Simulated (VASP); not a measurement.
# Driving VASP from ASE on AlRu, part 2 of 3

Do ASE scripts that read AlRu from different structure formats give one answer, and do several routes find one equilibrium volume? All runs use PBEsol. Left out of this account: 1 further run (fields: a reference on another mesh). The start is a cell from a database of measured crystal structures.

VASP 6.6.1; PBEsol; plane waves and PAW (Al, Ru_pv).

So far. Step 2 (Total energy, forces and stress (PBEsol, through ASE)): The pressure is -3.65 GPa and the largest force 0.000 eV/Å, so the cell is not at a minimum at these settings. Step 3 (Self-consistent run (PBEsol, through ASE)): The energy lies +21.48 meV an atom from the first script, on another mesh.

## 4. Relaxing cell and atoms (PBEsol, through ASE)

Properties are meant for the cell that this level of theory prefers, so cell and atoms are relaxed first (ISIF = 3) until forces and stress are small; EDIFFG sets the threshold.

The input, run.py:

```python
import numpy as np
from ase.calculators.vasp import Vasp
from ase.io import read

atoms = read('AlRu.cif')

calc = Vasp(
    xc='pbesol',
    pp='PBE',
    prec='Accurate',
    encut=400,
    ediff=1e-06,
    nelm=100,
    ismear=-1,
    sigma=0.05,
    lreal=False,
    algo='Normal',
    nbands=14,
    lasph=True,
    lorbit=11,
    lwave=False,
    lcharg=False,
    kpar=2,
    ibrion=2,
    nsw=60,
    isif=3,
    ediffg=-0.01,
    pp_version='64',
    setups={'Al': '', 'Ru': '_pv'},
    kpts=(13, 13, 13),
    gamma=True,
    txt='vasp.out',
)
atoms.calc = calc

print("energy (eV):", round(atoms.get_potential_energy(), 6))
print("Fermi level (eV):", round(calc.get_fermi_level(), 4))
print("forces (eV/A):")
print(np.round(atoms.get_forces(), 4))
print("stress (GPa, Voigt, tension positive):", np.round(atoms.get_stress() * 160.21766, 3))
print("cell (A, degrees):", np.round(atoms.cell.cellpar(), 4))
print("volume (A^3):", round(atoms.get_volume(), 4))
print("positions:")
print(np.round(atoms.get_scaled_positions(), 5))
```

The input, AlRu.cif:

```cif
data_AlRu
_cell_length_a 2.99160000
_cell_length_b 2.99160000
_cell_length_c 2.99160000
_cell_angle_alpha 90.00000000
_cell_angle_beta 90.00000000
_cell_angle_gamma 90.00000000
_space_group_name_H-M_alt 'P1'
_space_group_name_Hall 'P 1'
_space_group_IT_number 1
loop_
_space_group_symop_operation_xyz
'x,y,z'
loop_
_atom_site_label
_atom_site_type_symbol
_atom_site_symmetry_multiplicity
_atom_site_Wyckoff_symbol
_atom_site_fract_x
_atom_site_fract_y
_atom_site_fract_z
_atom_site_occupancy
Al1 Al 1 a 0.0000000000 0.0000000000 0.0000000000 1
Ru1 Ru 1 a 0.5000000000 0.5000000000 0.5000000000 1
```

Potentials, in the order of the species: Al and Ru_pv (PBE family, release 64).

The run is started by

```sh
$ export ASE_VASP_COMMAND="mpirun -np 2 vasp_std"
$ python run.py
```

What it wrote:

```text
energy (eV): -15.522758
Fermi level (eV): 10.874
forces (eV/A):
[[ 0.  0.  0.]
 [-0.  0.  0.]]
stress (GPa, Voigt, tension positive): [ 0.021  0.021  0.021  0.     0.    -0.   ]
cell (A, degrees): [ 2.9749  2.9749  2.9749 90.     90.     90.    ]
volume (A^3): 26.3276
positions:
[[0.  0.  0. ]
 [0.5 0.5 0.5]]
```

Elapsed: 16 s, on 2 MPI ranks of Intel Xeon 6975P-C (Granite Rapids), shared host; peak memory 0.26 GiB; 28 s of CPU time.

ASE turned this into the INCAR:

```
ENCUT = 400.000000
SIGMA = 0.050000
EDIFF = 1.00e-06
EDIFFG = -1.00e-02
ALGO = Normal
GGA = PS
PREC = Accurate
IBRION = 2
ISIF = 3
ISMEAR = -1
KPAR = 2
LORBIT = 11
NBANDS = 14
NELM = 100
NSW = 60
LASPH = .TRUE.
LCHARG = .FALSE.
LWAVE = .FALSE.
LREAL = .FALSE.
```

The KPOINTS that ASE wrote:

```
KPOINTS created by Atomic Simulation Environment
0
Gamma
13 13 13
0 0 0
```

vasp.out:

```text
[... set-up lines as in an earlier step ...]
 entering main loop
       N       E                     dE             d eps       ncg     rms          rms(c)
[... 12 cycles as in an earlier step ...]
   1 F= -.15523369E+02 E0= -.15517378E+02  d E =-.155234E+02
 curvature:   0.00 expect dE= 0.000E+00 dE for cont linesearch  0.000E+00
 trial: gam= 0.00000 g(F)=  0.000E+00 g(S)=  0.269E-01 ort = 0.000E+00 (trialstep = 0.100E+01)
 search vector abs. value=  0.269E-01
 bond charge predicted
       N       E                     dE             d eps       ncg     rms          rms(c)
DAV:   1    -0.161936910669E+02   -0.67032E+00   -0.92826E+00  2544   0.385E+01    0.851E+00
DAV:   2    -0.155646475947E+02    0.62904E+00   -0.28961E+00  2394   0.199E+01    0.301E+00
DAV:   3    -0.155150491391E+02    0.49598E-01   -0.13932E-01  2472   0.433E+00    0.911E-01
DAV:   4    -0.155141487820E+02    0.90036E-03   -0.18533E-02  2640   0.961E-01    0.198E-01
DAV:   5    -0.155142776506E+02   -0.12887E-03   -0.39593E-04  3092   0.131E-01    0.142E-01
DAV:   6    -0.155143628655E+02   -0.85215E-04   -0.65252E-05  2838   0.658E-02    0.179E-02
DAV:   7    -0.155143643295E+02   -0.14641E-05   -0.23062E-06  2996   0.142E-02    0.627E-03
DAV:   8    -0.155143638527E+02    0.47688E-06   -0.83183E-08  1992   0.297E-03
   2 F= -.15514364E+02 E0= -.15508844E+02  d E =0.900486E-02
 trial-energy change:    0.009005  1 .order    0.009641   -0.026851    0.046133
 step:   0.3802(harm=  0.3679)  dis= 0.00000  next Energy=   -15.528508 (dE=-0.514E-02)
 bond charge predicted
       N       E                     dE             d eps       ncg     rms          rms(c)
DAV:   1    -0.157938464800E+02   -0.27948E+00   -0.36567E+00  2454   0.245E+01    0.438E+00
DAV:   2    -0.155550599714E+02    0.23879E+00   -0.12833E+00  2418   0.129E+01    0.153E+00
DAV:   3    -0.155286082654E+02    0.26452E-01   -0.66884E-02  2436   0.291E+00    0.316E-01
DAV:   4    -0.155284460914E+02    0.16217E-03   -0.55193E-03  2520   0.483E-01    0.846E-02
DAV:   5    -0.155285405227E+02   -0.94431E-04   -0.19231E-04  3164   0.139E-01    0.640E-02
DAV:   6    -0.155285696441E+02   -0.29121E-04   -0.22812E-05  2772   0.467E-02    0.114E-02
DAV:   7    -0.155285701456E+02   -0.50151E-06   -0.12999E-06  2892   0.101E-02
   3 F= -.15528570E+02 E0= -.15522758E+02  d E =-.520143E-02
 curvature:  -0.18 expect dE=-0.164E-06 dE for cont linesearch -0.164E-06
 trial: gam=-0.00573 g(F)=  0.658E-64 g(S)=  0.893E-06 ort = 0.155E-03 (trialstep = 0.876E+00)
 search vector abs. value=  0.130E-09
 reached required accuracy - stopping structural energy minimisation
```

Parts of OUTCAR (step 4):

```text
The static configuration has the point symmetry O_h .

 Found     84 irreducible k-points:

   NELECT =      17.0000    total number of electrons

 E-fermi :  10.8740

 k-point     1 :       0.0000    0.0000    0.0000
  band No.  band energies     occupation
    ...
      2     -30.8703      2.00000
      3     -30.8703      2.00000
      4       1.0526      2.00000
      5       7.1544      2.00000
      6       7.1544      2.00000
      7      11.0399      0.06995
      8      11.0399      0.06995
      9      11.0399      0.06995
     10      16.9902      0.00000
     11      16.9902      0.00000
    ...

 k-point     2 :       0.0769    0.0000    0.0000
  band No.  band energies     occupation
    ...
      4       1.1682      2.00000
      5       7.1953      2.00000
      6       7.1964      2.00000
      7      10.8932      0.81111
      8      10.8932      0.81110
      9      11.0544      0.05285
     10      16.4376      0.00000
     11      17.2232      0.00000
     12      17.2232      0.00000
     13      21.6663      0.00000
    ...

  Total       -0.0035126     -0.0035126     -0.0035126      0.0000000      0.0000000     -0.0000000
  in kB       -0.2137588     -0.2137588     -0.2137588      0.0000000      0.0000000     -0.0000000
  external PRESSURE =      -0.2137588 kB  Pullay stress =       0.0000000 kB

  energy-cutoff  :      400.00
  volume of cell :       26.33
      direct lattice vectors                 reciprocal lattice vectors
     2.974886534 -0.000000000 -0.000000000     0.336147274  0.000000000  0.000000000
    -0.000000000  2.974886534  0.000000000     0.000000000  0.336147274  0.000000000
    -0.000000000  0.000000000  2.974886534     0.000000000 -0.000000000  0.336147274

 POSITION                                       TOTAL-FORCE (eV/Angst)
 -----------------------------------------------------------------------------------
      0.00000      0.00000      0.00000         0.000000      0.000000      0.000000
      1.48744      1.48744      1.48744        -0.000000      0.000000      0.000000
 -----------------------------------------------------------------------------------
    total drift:                               -0.000000      0.000000     -0.000000

  FREE ENERGIE OF THE ION-ELECTRON SYSTEM (eV)
  ---------------------------------------------------
  free  energy   TOTEN  =       -15.5285701456 eV

  energy  without entropy=      -15.5169453792  energy(sigma->0) =      -15.52275776

 reached required accuracy - stopping structural energy minimisation

 total charge
# of ion       s       p       d       tot
------------------------------------------
    1        0.392   0.427   0.000   0.819
    2        0.342   6.253   6.225  12.819
--------------------------------------------------
tot          0.734   6.680   6.225  13.638

[... 7 parts as in an earlier step ...]

[... 5 further parts left out ...]
```

The run keeps the 48 symmetry operations of its start, so it cannot find a distortion of lower symmetry.

Step by step:

```
step  energy less that of the first step (eV)  largest force (eV/Å)  pressure (GPa)  volume (Å³)
   1                                   0.0000                0.0000           -3.65        26.77
   2                                   0.0090                0.0000            6.55        25.61
   3                                  -0.0052                0.0000           -0.02        26.33
```

```
conventional cell, symmetrised  before  after  change
                         a (Å)   2.992  2.975  -0.6 %
                         b (Å)   2.992  2.975  -0.6 %
                         c (Å)   2.992  2.975  -0.6 %
              volume (Å³/atom)   13.39  13.16  -1.7 %
```

The relaxed structure:

```
Al Ru
1.0
     2.97489    0.00000    0.00000
     0.00000    2.97489    0.00000
     0.00000    0.00000    2.97489
Al Ru
1 1
Direct
  0.00000 0.00000 0.00000
  0.50000 0.50000 0.50000
```

This step gave:

* irreducible k-points: 84
* free energy (TOTEN): -15.53 eV
* energy at zero smearing: -15.52 eV
* Fermi energy: 10.87 eV
* pressure: -0.02138 GPa
* SCF cycles over all ionic steps: 27

It ends with forces that vanish by symmetry and a pressure of -0.02 GPa.

## 5. Equation of state by an ASE loop (PBEsol)

An ASE loop scales the volume and fits the energies, which gives the bulk modulus from energies alone.

The input, run.py:

```python
import numpy as np
from ase.calculators.vasp import Vasp
from ase.io import read
from ase.eos import EquationOfState
from ase.units import GPa

atoms = read('structure.vasp')

calc = Vasp(
    xc='pbesol',
    pp='PBE',
    prec='Accurate',
    encut=400,
    ediff=1e-06,
    nelm=100,
    ismear=-1,
    sigma=0.05,
    lreal=False,
    algo='Normal',
    nbands=14,
    lasph=True,
    lorbit=11,
    lwave=False,
    lcharg=False,
    kpar=2,
    isif=2,
    pp_version='64',
    setups={'Al': '', 'Ru': '_pv'},
    kpts=(13, 13, 13),
    gamma=True,
    txt='vasp.out',
)
atoms.calc = calc

cell, volumes, energies = atoms.get_cell(), [], []
for x in [0.94, 0.96, 0.98, 1.0, 1.02, 1.04, 1.06]:
    atoms.set_cell(cell * x ** (1 / 3), scale_atoms=True)
    volumes.append(atoms.get_volume())
    energies.append(atoms.get_potential_energy())
    print(f"{x:.2f}  V = {volumes[-1]:.4f} A^3  E = {energies[-1]:.6f} eV")
v0, e0, b0 = EquationOfState(volumes, energies, eos="birchmurnaghan").fit()
print(f"V0 = {v0:.4f} A^3  E0 = {e0:.6f} eV  B0 = {b0 / GPa:.2f} GPa")
```

The input, structure.vasp:

```
AlRu
1.0
    2.9916000000      0.0000000000      0.0000000000
    0.0000000000      2.9916000000      0.0000000000
    0.0000000000      0.0000000000      2.9916000000
Al Ru
1 1
Direct
    0.0000000000      0.0000000000      0.0000000000
    0.5000000000      0.5000000000      0.5000000000
```

What it wrote:

```text
0.94  V = 25.1674 A^3  E = -15.480184 eV
0.96  V = 25.7029 A^3  E = -15.509157 eV
0.98  V = 26.2384 A^3  E = -15.520848 eV
1.00  V = 26.7738 A^3  E = -15.517378 eV
1.02  V = 27.3093 A^3  E = -15.499990 eV
1.04  V = 27.8448 A^3  E = -15.470253 eV
1.06  V = 28.3803 A^3  E = -15.429576 eV
V0 = 26.3733 A^3  E0 = -15.521391 eV  B0 = 220.02 GPa
```

It took 44 s on 2 MPI ranks; peak memory 0.26 GiB; 74 s of CPU time.

ASE turned this into the INCAR:

```
ENCUT = 400.000000
SIGMA = 0.050000
EDIFF = 1.00e-06
ALGO = Normal
GGA = PS
PREC = Accurate
ISIF = 2
ISMEAR = -1
KPAR = 2
LORBIT = 11
NBANDS = 14
NELM = 100
LASPH = .TRUE.
LCHARG = .FALSE.
LWAVE = .FALSE.
LREAL = .FALSE.
```

ASE turned this into the KPOINTS:

```
KPOINTS created by Atomic Simulation Environment
0
Gamma
13 13 13
0 0 0
```

VASP's own log, vasp.out (the last of its runs):

```text
[banner, memory and clock lines left out]
running    2 mpi-ranks, on    1 nodes
 distrk:  each k-point on    1 cores,    2 groups
 distr:  one band on    1 cores,    1 groups

 POSCAR found type information on POSCAR AlRu
 POSCAR found :  2 types and       2 ions
 [... a notice as in an earlier step ...]

 LDA part: xc-table for (Slater+PW92), standard interpolation
 POSCAR, INCAR and KPOINTS ok, starting setup
 FFT: planning ... GRIDC
 FFT: planning ... GRID_SOFT
 FFT: planning ... GRID
 WAVECAR not read
 WARNING: random wavefunctions but no delay for mixing, default for NELMDL
 entering main loop
       N       E                     dE             d eps       ncg     rms          rms(c)
DAV:   1     0.859105147623E+02    0.85911E+02   -0.82539E+03  2552   0.901E+02
DAV:   2    -0.148086794572E+02   -0.10072E+03   -0.96061E+02  2670   0.272E+02
DAV:   3    -0.161947548206E+02   -0.13861E+01   -0.13806E+01  2934   0.340E+01
DAV:   4    -0.162063730486E+02   -0.11618E-01   -0.11617E-01  3000   0.313E+00
DAV:   5    -0.162065668540E+02   -0.19381E-03   -0.19380E-03  3078   0.332E-01    0.116E+01
DAV:   6    -0.155612042805E+02    0.64536E+00   -0.32443E+00  2382   0.201E+01    0.242E+00
DAV:   7    -0.154549013033E+02    0.10630E+00   -0.29515E-01  2418   0.632E+00    0.181E+00
DAV:   8    -0.154363928559E+02    0.18508E-01   -0.23299E-02  2940   0.119E+00    0.207E-01
DAV:   9    -0.154362104143E+02    0.18244E-03   -0.65246E-04  2998   0.162E-01    0.128E-01
DAV:  10    -0.154361915578E+02    0.18857E-04   -0.44598E-05  3006   0.802E-02    0.108E-02
DAV:  11    -0.154361908383E+02    0.71946E-06   -0.18949E-06  2552   0.153E-02
   1 F= -.15436191E+02 E0= -.15429576E+02  d E =-.132295E-01
```

OUTCAR, selected parts (step 5):

```text
   ENCUT  =  400.0 eV  29.40 Ry    5.42 a.u.   4.97  4.97  4.97*2*pi/ulx,y,z

   NELECT =      17.0000    total number of electrons

 E-fermi :   9.8307

 k-point     1 :       0.0000    0.0000    0.0000
  band No.  band energies     occupation
    ...
      2     -31.8897      2.00000
      3     -31.8897      2.00000
      4       0.4529      2.00000
      5       6.5135      2.00000
      6       6.5135      2.00000
      7       9.9763      0.10310
      8       9.9763      0.10310
      9       9.9763      0.10310
     10      15.5950      0.00000
     11      15.5950      0.00000
    ...

  Total       -2.5064353     -2.5064353     -2.5064353      0.0000000      0.0000000      0.0000000
  in kB     -141.4981099   -141.4981099   -141.4981099      0.0000000      0.0000000      0.0000000
  external PRESSURE =    -141.4981099 kB  Pullay stress =       0.0000000 kB

 POSITION                                       TOTAL-FORCE (eV/Angst)
 -----------------------------------------------------------------------------------
      0.00000      0.00000      0.00000         0.000000      0.000000      0.000000
      1.52514      1.52514      1.52514         0.000000      0.000000      0.000000
 -----------------------------------------------------------------------------------
    total drift:                               -0.000000      0.000000     -0.000000

  FREE ENERGIE OF THE ION-ELECTRON SYSTEM (eV)
  ---------------------------------------------------
  free  energy   TOTEN  =       -15.4361908383 eV

  energy  without entropy=      -15.4229613291  energy(sigma->0) =      -15.42957608

[... 4 parts as in an earlier step ...]

[... 12 further parts left out ...]
```

Numbers from this step:

| Quantity | Value |
| --- | --- |
| bulk modulus | 220.0 GPa |
| equilibrium volume of the fit | 13.19 Å³/atom |

The fitted volume lies +0.17 % from the relaxed one.

## 6. BFGS in ASE (PBEsol)

Here ASE drives the relaxation and calls VASP for forces and stress at each step.

The input, run.py:

```python
import numpy as np
from ase.calculators.vasp import Vasp
from ase import Atoms
from ase.optimize import BFGS
from ase.filters import FrechetCellFilter

atoms = Atoms(['Al', 'Ru'],
              cell=[[2.9916, 0.0, 0.0], [0.0, 2.9916, 0.0], [0.0, 0.0, 2.9916]],
              scaled_positions=[[0.0, 0.0, 0.0], [0.5, 0.5, 0.5]],
              pbc=True)

calc = Vasp(
    xc='pbesol',
    pp='PBE',
    prec='Accurate',
    encut=400,
    ediff=1e-06,
    nelm=100,
    ismear=-1,
    sigma=0.05,
    lreal=False,
    algo='Normal',
    nbands=14,
    lasph=True,
    lorbit=11,
    lwave=False,
    lcharg=False,
    kpar=2,
    isif=2,
    pp_version='64',
    setups={'Al': '', 'Ru': '_pv'},
    kpts=(13, 13, 13),
    gamma=True,
    txt='vasp.out',
)
atoms.calc = calc

BFGS(FrechetCellFilter(atoms)).run(fmax=0.02, steps=30)
print("cell (A, degrees):", np.round(atoms.cell.cellpar(), 4))
print("volume (A^3):", round(atoms.get_volume(), 4))
print("energy (eV):", round(atoms.get_potential_energy(), 6))
print("Fermi level (eV):", round(calc.get_fermi_level(), 4))
print("forces (eV/A):")
print(np.round(atoms.get_forces(), 4))
print("stress (GPa, Voigt, tension positive):", np.round(atoms.get_stress() * 160.21766, 3))
```

What it wrote:

```text
Step     Time          Energy          fmax
BFGS:    0 --:--:--      -15.523369        0.304572
BFGS:    1 --:--:--      -15.525992        0.189935
BFGS:    2 --:--:--      -15.527063        0.004326
cell (A, degrees): [ 2.9744  2.9744  2.9744 90.     90.     90.    ]
volume (A^3): 26.3136
energy (eV): -15.521257
Fermi level (eV): 10.8817
forces (eV/A):
[[0. 0. 0.]
 [0. 0. 0.]]
stress (GPa, Voigt, tension positive): [-0.053 -0.053 -0.053  0.     0.    -0.   ]
```

The job ended after 22 s (2 MPI ranks; peak memory 0.26 GiB; 35 s of CPU time).

The INCAR that ASE wrote:

```
ENCUT = 400.000000
SIGMA = 0.050000
EDIFF = 1.00e-06
ALGO = Normal
GGA = PS
PREC = Accurate
ISIF = 2
ISMEAR = -1
KPAR = 2
LORBIT = 11
NBANDS = 14
NELM = 100
LASPH = .TRUE.
LCHARG = .FALSE.
LWAVE = .FALSE.
LREAL = .FALSE.
```

ASE turned this into the KPOINTS:

```
KPOINTS created by Atomic Simulation Environment
0
Gamma
13 13 13
0 0 0
```

vasp.out (the last of its runs):

```text
[... set-up lines as in an earlier step ...]
 entering main loop
       N       E                     dE             d eps       ncg     rms          rms(c)
DAV:   1     0.887979391678E+02    0.88798E+02   -0.82614E+03  2512   0.913E+02
DAV:   2    -0.149071620837E+02   -0.10371E+03   -0.99448E+02  2712   0.280E+02
DAV:   3    -0.163049210140E+02   -0.13978E+01   -0.13910E+01  2802   0.343E+01
DAV:   4    -0.163169174141E+02   -0.11996E-01   -0.11994E-01  3108   0.315E+00
DAV:   5    -0.163170993247E+02   -0.18191E-03   -0.18190E-03  2988   0.312E-01    0.137E+01
DAV:   6    -0.156246698771E+02    0.69243E+00   -0.30703E+00  2394   0.200E+01    0.243E+00
DAV:   7    -0.155444862289E+02    0.80184E-01   -0.23118E-01  2562   0.566E+00    0.216E+00
DAV:   8    -0.155272190067E+02    0.17267E-01   -0.21241E-02  2964   0.103E+00    0.227E-01
DAV:   9    -0.155270790486E+02    0.13996E-03   -0.57615E-04  2986   0.172E-01    0.137E-01
DAV:  10    -0.155270650618E+02    0.13987E-04   -0.48638E-05  2834   0.830E-02    0.121E-02
DAV:  11    -0.155270637788E+02    0.12830E-05   -0.34513E-06  3090   0.227E-02    0.477E-03
DAV:  12    -0.155270632963E+02    0.48254E-06   -0.15744E-07  2076   0.373E-03
   1 F= -.15527063E+02 E0= -.15521257E+02  d E =-.116134E-01
```

OUTCAR, selected parts (step 6):

```text
   ENCUT  =  400.0 eV  29.40 Ry    5.42 a.u.   4.85  4.85  4.85*2*pi/ulx,y,z

   NELECT =      17.0000    total number of electrons

 E-fermi :  10.8817

 k-point     1 :       0.0000    0.0000    0.0000
  band No.  band energies     occupation
    ...
      2     -30.8628      2.00000
      3     -30.8628      2.00000
      4       1.0571      2.00000
      5       7.1591      2.00000
      6       7.1591      2.00000
      7      11.0477      0.06979
      8      11.0477      0.06979
      9      11.0477      0.06979
     10      17.0005      0.00000
     11      17.0005      0.00000
    ...

  Total        0.0086526      0.0086526      0.0086526      0.0000000      0.0000000     -0.0000000
  in kB        0.5268390      0.5268390      0.5268390      0.0000000      0.0000000     -0.0000000
  external PRESSURE =       0.5268390 kB  Pullay stress =       0.0000000 kB

 POSITION                                       TOTAL-FORCE (eV/Angst)
 -----------------------------------------------------------------------------------
      0.00000      0.00000      0.00000         0.000000      0.000000      0.000000
      1.48718      1.48718      1.48718         0.000000      0.000000      0.000000
 -----------------------------------------------------------------------------------
    total drift:                               -0.000000      0.000000     -0.000000

  FREE ENERGIE OF THE ION-ELECTRON SYSTEM (eV)
  ---------------------------------------------------
  free  energy   TOTEN  =       -15.5270632963 eV

  energy  without entropy=      -15.5154499104  energy(sigma->0) =      -15.52125660

[... 4 parts as in an earlier step ...]

[... 12 further parts left out ...]
```

This step gave:

* optimizer steps: 2
* volume after bfgs: 13.16 Å³/atom

(Part 2 of 3 ends here.)

[Lines on the potential files, build, host, timing and source positions are cut from VASP's logs without a mark.]

[Logs are printed without paths, hosts, clocks, repeated set-up lines and the standing remarks that a program may print on its own settings, such as how far it seeks lower states.]

[Hosts, paths, dates, database ids (printed as entryN), source tags and the programs' standing remarks are cut or masked in the printed files.]

[A measured line is paired with the nearest computed mode of its activity, which favours agreement.]

[In band tables of VASP the shares of atoms and orbitals are scaled to a sum of 1 inside the atoms' spheres.]
